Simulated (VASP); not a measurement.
Here is a VASP 6.6.1 calculation.

File INCAR:

```
SYSTEM = Cu5C2
PREC = Accurate
ENCUT = 520
EDIFF = 1E-7
ISMEAR = -1
SIGMA = 0.05
LREAL = .FALSE.
LASPH = .TRUE.
NELM = 100
ALGO = Normal
ISIF = 2
LWAVE = .FALSE.
LCHARG = .FALSE.
GGA = PE
IVDW = 12
NBANDS = 40
```

The input KPOINTS:

```
Automatic mesh
0
G
  12 12 1
  0 0 0
```

The input POSCAR:

```
Cu5C2
1.0
    2.5560000000      0.0000000000      0.0000000000
   -1.2780000000      2.2135609321      0.0000000000
    0.0000000000      0.0000000000     23.5480000000
Cu C
5 2
Direct
    0.0000000000      0.0000000000      0.2760319348
    0.3333333333      0.6666666667      0.3646594191
    0.6666666667      0.3333333333      0.4532869033
    0.0000000000      0.0000000000      0.5419143876
    0.3333333333      0.6666666667      0.6305418719
    0.3333333333      0.6666666667      0.7239680652
    0.6666666667      0.3333333333      0.7239680652
```

Potentials or basis: VASP PAW PBE potentials, release 64 (Cu, C).

Run with:

```sh
$ cat potpaw_PBE.64/Cu/POTCAR potpaw_PBE.64/C/POTCAR > POTCAR
$ mpirun -np 1 vasp_std > vasp.out
```

(1) What does it give for the largest force?

(2) What does it give for the band gap on the k mesh?

(3) What does it give for the dispersion energy per atom?

Answers

(1) 0.804 eV/Å.

(2) none (metal or under the smearing width).

(3) -0.389 eV.

Time and hardware: the PBE+D3(BJ) single point behind this (7 atoms in its input) took 4.4 min (wall time) on one MPI rank of Intel Xeon Platinum 8488C (Sapphire Rapids). The host was shared with other jobs.
